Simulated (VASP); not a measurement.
These are PBE GGA, VASP's PBE PAW potentials (set 64) (plane waves; VASP 6.6.1) values and carry that method's errors.

Input for VASP

### INCAR
```
MAGMOM = 1.8 1.8
ENCUT = 400
SIGMA = 0.1   ! width (eV)
LASPH = .True.
ISPIN = 2   ! spin-polarised
ALGO = Normal
GGA = PE
LWAVE = .False.
ISMEAR = 1
LCHARG = .False.
PREC = Accurate
LMAXMIX = 4   ! l cut-off of mixed one-centre charges
ISIF = 2
LORBIT = 10
NELM = 100
SYSTEM = Co
EDIFF = 1E-6   ! SCF stop (eV)
LREAL = .False.   ! projection in real space or not
KSPACING = 0.8
KGAMMA = .False.
```

POSCAR:
```
Co
1
    1.2621230000    -2.1288540000     0.0000000000
    1.2621230000     2.1288540000     0.0000000000
    0.0000000000     0.0000000000     4.1581130000
Co
2
Direct
  0.3333330000   0.6666670000   0.2500000000
  0.6771300000   0.3437960000   0.7500000000
```

POTCAR, in this order: Co (PBE.64 set). Program: vasp_std.

The run wrote:

OSZICAR:
```
       N       E                     dE             d eps       ncg     rms          rms(c)
DAV:   1     0.721885256483E+02    0.72189E+02   -0.72238E+03   480   0.133E+03
DAV:   2    -0.143158248471E+02   -0.86504E+02   -0.80427E+02   480   0.239E+02
DAV:   3    -0.161855603478E+02   -0.18697E+01   -0.18216E+01   606   0.497E+01
DAV:   4    -0.162145851602E+02   -0.29025E-01   -0.29015E-01   685   0.463E+00
DAV:   5    -0.162146746686E+02   -0.89508E-04   -0.89508E-04   627   0.283E-01    0.147E+01
DAV:   6    -0.144847712152E+02    0.17299E+01   -0.13735E+01   529   0.758E+01    0.697E+00
DAV:   7    -0.141114957598E+02    0.37328E+00   -0.17344E+00   550   0.264E+01    0.394E+00
DAV:   8    -0.140944623561E+02    0.17033E-01   -0.24455E-02   650   0.213E+00    0.183E+00
DAV:   9    -0.140770175754E+02    0.17445E-01   -0.10282E-02   688   0.190E+00    0.553E-01
DAV:  10    -0.140774803756E+02   -0.46280E-03   -0.14570E-03   656   0.599E-01    0.158E-01
DAV:  11    -0.140773300626E+02    0.15031E-03   -0.10687E-04   677   0.141E-01    0.402E-02
DAV:  12    -0.140773199775E+02    0.10085E-04   -0.13667E-05   651   0.588E-02    0.242E-02
DAV:  13    -0.140773187765E+02    0.12010E-05   -0.14006E-06   297   0.195E-02    0.122E-02
DAV:  14    -0.140773193117E+02   -0.53521E-06   -0.11103E-06   247   0.204E-02
   1 F= -.14077319E+02 E0= -.14078217E+02  d E =0.269194E-02  mag=     3.5065
```

File OUTCAR:
```
------------------------ aborting loop because EDIFF is reached ----------------------------------------
  FORCE on cell =-STRESS in cart. coord.  units (eV):
  Direction    XX          YY          ZZ          XY          YZ          ZX
  --------------------------------------------------------------------------------------
  Total       -1.6141044      0.9717079     -1.4583724     -0.0456945      0.0000000      0.0000000
  in kB     -115.7359724     69.6742754   -104.5695332     -3.2764267      0.0000000      0.0000000
  external PRESSURE =     -50.2104101 kB  Pullay stress =       0.0000000 kB
  volume of cell :       22.34
      direct lattice vectors                 reciprocal lattice vectors
     1.262123000 -2.128854000  0.000000000     0.396157902 -0.234868150  0.000000000
     1.262123000  2.128854000  0.000000000     0.396157902  0.234868150  0.000000000
     0.000000000  0.000000000  4.158113000     0.000000000  0.000000000  0.240493705
 POSITION                                       TOTAL-FORCE (eV/Angst)
 -----------------------------------------------------------------------------------
      1.26212      0.70962      1.03953         0.063109      0.161679      0.000000
      1.28853     -0.70962      3.11858        -0.063109     -0.161679     -0.000000
 -----------------------------------------------------------------------------------
    total drift:                                0.000020     -0.000027     -0.000000
  FREE ENERGIE OF THE ION-ELECTRON SYSTEM (eV)
  ---------------------------------------------------
  free  energy   TOTEN  =       -14.0773193117 eV

  energy  without entropy=      -14.0800112551  energy(sigma->0) =      -14.07821663

 total charge

# of ion       s       p       d       tot
------------------------------------------
    1        0.482   0.515   7.212   8.208
    2        0.482   0.515   7.212   8.208
--------------------------------------------------
tot          0.963   1.029  14.423  16.416

 magnetization (x)

# of ion       s       p       d       tot
------------------------------------------
    1       -0.012  -0.052   1.841   1.776
    2       -0.012  -0.052   1.841   1.776
--------------------------------------------------
tot         -0.025  -0.104   3.681   3.552
```
(Selected blocks of OUTCAR.)

### OUTCAR
```
 val. band max:        9.7654902785   @ k =   0.1250   0.1250   0.2500

 cond. band min:       9.9404485655   @ k =  -0.1250   0.1250   0.2500


 Fermi energy:         9.8582938271

 spin component 1

 k-point     1 :       0.1250    0.1250    0.2500
  band No.  band energies     occupation
      1       3.1108      1.00000
      2       5.4774      1.00000
      3       6.1825      1.00000
      4       6.5361      1.00000
      5       6.9354      1.00000
      6       7.1828      1.00000
      7       7.6013      1.00000
      8       7.9293      1.00000
      9       8.1774      1.00000
     10       8.2774      1.00000
     11       8.8124      1.00000
     12      10.7506     -0.00000
     13      19.3454      0.00000
     14      25.5908      0.00000
     15      26.1664      0.00000

 k-point     2 :       0.3750    0.1250    0.2500
  band No.  band energies     occupation
      1       4.9993      1.00000
      2       5.4741      1.00000
      3       5.9690      1.00000
      4       6.2863      1.00000
      5       6.9909      1.00000
      6       7.7175      1.00000
      7       7.9072      1.00000
      8       8.5113      1.00000
      9       8.7882      1.00000
     10       9.0360      1.00000
     11      10.8179     -0.00000
     12      13.6561      0.00000
     13      17.1363      0.00000
     14      19.6481      0.00000
     15      22.8651      0.00000

 k-point     3 :       0.1250    0.3750   -0.2500
  band No.  band energies     occupation
      1       4.9900      1.00000
      2       5.4840      1.00000
      3       5.9545      1.00000
      4       6.2752      1.00000
      5       6.9890      1.00000
      6       7.7247      1.00000
      7       7.9446      1.00000
      8       8.5142      1.00000
      9       8.7805      1.00000
     10       9.0351      1.00000
     11      10.8137     -0.00000
     12      13.7167      0.00000
     13      17.0598      0.00000
...
```

The compound is Co in the hcp structure. The cell was not relaxed at this level and is strained away from hexagonal symmetry, and atoms are displaced from their ideal sites. The run is one of a series of settings (KGAMMA = .FALSE., KSPACING = 0.8, KPOINTS file removed against the base run), some of them coarse on purpose. This one is: its 4×4×2 k-mesh (base run: 15×15×8) is far too coarse for a metal. The space between the printed valence band maximum and conduction band minimum is an artefact of that mesh, not a band gap, and the energy, stress, forces and moment aren't converged with k-points either.
